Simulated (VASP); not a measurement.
VASP runs on Ag$_{2}$HgI$_{4}$ (space group I-42m) share one base input (LDA (Ceperley-Alder, Perdew-Zunger), plane waves, VASP's LDA PAW potentials (set 64)) and change the settings named in each case.

KPOINTS:
```
Automatic mesh
0
Gamma
3 3 3
0 0 0
```

### INCAR
```
ALGO = Normal
EDIFF = 1E-6
ENCUT = 300
ISIF = 2
ISMEAR = -1
LASPH = .TRUE.
LCHARG = .FALSE.
LMAXMIX = 6
LREAL = .FALSE.
LWAVE = .FALSE.
NELM = 100
PREC = Accurate
SIGMA = 0.05
SYSTEM = Ag2HgI4
```

**POSCAR**
```
Ag2HgI4
1
   -3.2554570000     3.2554570000     6.4196240000
    3.2554570000    -3.2554570000     6.4196240000
    3.2554570000     3.2554570000    -6.4196240000
Ag Hg I
2 1 4
Direct
  0.7500000000   0.2500000000   0.5000000000
  0.2500000000   0.7500000000   0.5000000000
  0.5000000000   0.5000000000   0.0000000000
  0.3554300000   0.8823300000   0.0000000000
  0.1176700000   0.1176700000   0.4731000000
  0.8823300000   0.3554300000   0.0000000000
  0.6445700000   0.6445700000   0.5269000000
```

POTCAR, in this order: Ag Hg I (LDA.64 set). Program: vasp_std.

```tsv
change	E(σ→0) (eV/atom)	pressure (GPa)	gap on the mesh (eV)
base run	-2.5411	-3.15	1.00
GGA = PS, POTCAR Ag Hg I (PBE.64 set)	-2.2556	-1.77	1.08
GGA_COMPAT = .FALSE., LNONCOLLINEAR = .TRUE., LSORBIT = .TRUE., MAGMOM = 0.0 0.0 0.0 0.0 0.0 0.0 0.0 0.0 0.0 0.0 0.0 0.0 0.0 0.0 0.0 0.0 0.0 0.0 0.0 0.0 0.0, program vasp_ncl	?	?	?
KPOINTS 5×5×5 Γ-centred mesh	-2.5420	-3.16	1.00
```

Question: Complete the blanks.

Answer: 
- GGA_COMPAT = .FALSE., LNONCOLLINEAR = .TRUE., LSORBIT = .TRUE., MAGMOM = 0.0 0.0 0.0 0.0 0.0 0.0 0.0 0.0 0.0 0.0 0.0 0.0 0.0 0.0 0.0 0.0 0.0 0.0 0.0 0.0 0.0, program vasp_ncl, E(σ→0) (eV/atom): -2.6723
- GGA_COMPAT = .FALSE., LNONCOLLINEAR = .TRUE., LSORBIT = .TRUE., MAGMOM = 0.0 0.0 0.0 0.0 0.0 0.0 0.0 0.0 0.0 0.0 0.0 0.0 0.0 0.0 0.0 0.0 0.0 0.0 0.0 0.0 0.0, program vasp_ncl, pressure (GPa): -3.11
- GGA_COMPAT = .FALSE., LNONCOLLINEAR = .TRUE., LSORBIT = .TRUE., MAGMOM = 0.0 0.0 0.0 0.0 0.0 0.0 0.0 0.0 0.0 0.0 0.0 0.0 0.0 0.0 0.0 0.0 0.0 0.0 0.0 0.0 0.0, program vasp_ncl, gap on the mesh (eV): 0.76

Energies of different potentials or functionals have different zeros. At this cut-off the stress carries a Pulay error, which pulls relaxed volumes low.

The structure comes from a computed database's Ag2HgI4 entry (I-42m); how it stands against other phases isn't given here. The cell was not relaxed at this level, and it may have been scaled.
